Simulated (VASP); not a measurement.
Given:

```
Sb
1.0
    3.46228    -1.99695    -0.06785
    3.46228     1.99695    -0.06785
    2.37482     0.00000     3.21559
Sb
2
Cartesian
  2.32539   0.00000   0.77016
  6.97398   0.00000   2.30974
```

All values below come from r2SCAN meta-GGA, VASP's PBE PAW potentials (set 64) (plane waves; VASP). Settings: 500 eV cut-off, 11×11×11 Γ-centred mesh, first-order Methfessel-Paxton smearing of 0.10 eV, potentials Sb.

Energy and stress use the plane-wave basis of the starting cell.

### Question
The ions, cell shape and volume at an external pressure of 45.0 GPa are relaxed. What does this cell relax into?

### Answer

```
Sb
1.0
    3.38137    -1.94994    -0.06605
    3.38137     1.94994    -0.06605
    2.31951     0.00000     3.14008
Sb
2
Direct
  0.25006   0.25006   0.25006
  0.74994   0.74994   0.74994
```
Space group Pm-3m (221), at a tolerance of 0.03 Å.

### Question
How do energy and volume change from the first to the last step?

### Answer
The energy (σ→0) changes by +358.1 meV/atom and the volume by -6.9 %, in 5 ionic steps.

```csv
step,E(σ→0) (eV),max force (eV/Å),pressure (GPa),volume (Å³)
1,-50.2796,0.004,30.03,45.11
2,-44.6381,0.015,141.62,32.70
3,-49.6606,0.006,42.99,42.36
4,-49.5857,0.007,44.54,42.09
5,-49.5633,0.007,45.01,42.01
```

The element is Sb. The starting cell is an a7 cell already squeezed to about 30 GPa, where it is almost simple cubic. This run relaxes it under an external pressure of 45 GPa. Real antimony is body-centred cubic at this pressure; the run follows the squeezed a7 cell and doesn't search for the stable phase. Symmetry was kept, so distortions that lower it aren't found.
